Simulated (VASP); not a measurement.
Here is the system:

```
CELL_PARAMETERS angstrom
      5.24405     0.00000     0.00000
      0.00000     6.24277     0.00000
      0.00000     0.00000     3.87446
ATOMIC_POSITIONS crystal
  Fe 0.00000 0.00000 0.00000
  Fe 0.50000 0.50000 0.50000
  Te 0.22433 0.36279 0.00000
  Te 0.77567 0.63721 0.00000
  Te 0.72433 0.13721 0.50000
  Te 0.27567 0.86279 0.50000
```

The numbers are results of PBEsol GGA, VASP's PBE PAW potentials (set 64) (plane waves; VASP), not measurements. Run with 300 eV cut-off, 3×3×4 Γ-centred mesh, Fermi-Dirac smearing of 0.10 eV, potentials Fe Te.

At this cut-off the stress carries a Pulay error, which pulls relaxed volumes low. Energy and stress use the plane-wave basis of the starting cell.

### Question
The ions, cell shape and volume are relaxed. Which structure does the run end with?

### Answer

```
CELL_PARAMETERS angstrom
      5.18245     0.00000     0.00000
      0.00000     6.16372     0.00000
      0.00000     0.00000     3.83150
ATOMIC_POSITIONS crystal
  Fe 0.00000 0.00000 0.00000
  Fe 0.50000 0.50000 0.50000
  Te 0.22760 0.36022 0.00000
  Te 0.77240 0.63978 0.00000
  Te 0.72760 0.13978 0.50000
  Te 0.27240 0.86022 0.50000
```
Space group Pnnm (58), at a tolerance of 0.03 Å.

### Question
How do energy and volume change from the first to the last step?

### Answer
The energy (σ→0) changes by -11.3 meV/atom and the volume by -3.5 %, in 10 ionic steps.

The structure comes from a computed database's FeTe2 entry (Pnnm); how it stands against other phases isn't given here. This run relaxes it. Symmetry was kept, so distortions that lower it aren't found. The k-mesh is coarse (spacing up to 0.41 per Å, 2π included), so the numbers may not be converged in it. The run is one of a series of settings (EDIFFG = -0.01, IBRION = 2, ISIF = 3, NSW = 50 against the base run), some of them coarse on purpose. The run is not spin-polarised, so no magnetic state was tried.
